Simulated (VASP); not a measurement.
```
CELL_PARAMETERS angstrom
      3.84152     0.00000     0.00000
      0.00000     3.84152     0.00000
      0.00000     0.00000     3.84152
ATOMIC_POSITIONS crystal
  Ce 0.00000 0.00000 0.00000
  Hg 0.50000 0.50000 0.50000
```

The base run (VASP): PBE GGA, plane waves, VASP's PBE PAW potentials (set 64). Run with 400 eV cut-off, 9×9×9 Γ-centred mesh, first-order Methfessel-Paxton smearing of 0.10 eV, potentials Ce Hg.

The run has a spin-polarised start.

One setting is varied; ΔE counts from the most expensive setting. The base run took about 80 core-seconds. Costs are core time on shared hosts, one run each; read them as rough ratios.

Pressures at a finite cut-off, here 400 eV, hold a Pulay part, which wasn't tested here.

| setting | cost over the base run | electronic steps | ΔE (meV/atom) | pressure (GPa) |
|---|---|---|---|---|
| KGAMMA = .FALSE., KSPACING = 0.6, KPOINTS file removed | about 1/4 | 19 | -60.4 | -1.25 |
| KGAMMA = .TRUE., KSPACING = 0.4, KPOINTS file removed | about 1/2 | 19 | 4.5 | -1.33 |
| KGAMMA = .TRUE., KSPACING = 0.3, KPOINTS file removed | within a factor of 2 | 20 | -5.5 | -0.94 |
| KGAMMA = .TRUE., KSPACING = 0.5, KPOINTS file removed | within a factor of 2 | 35 | 3.7 | -1.11 |
| base run | reference | 18 | 3.4 | -0.97 |
| KGAMMA = .FALSE., KSPACING = 0.16, KPOINTS file removed | within a factor of 2 | 18 | 0.0 | -0.76 |

Left out are runs that failed, have no time on record or changed the cell.

The structure comes from a computed database's CeHg entry (Pm-3m); how it stands against other phases isn't given here. The cell was not relaxed at this level.
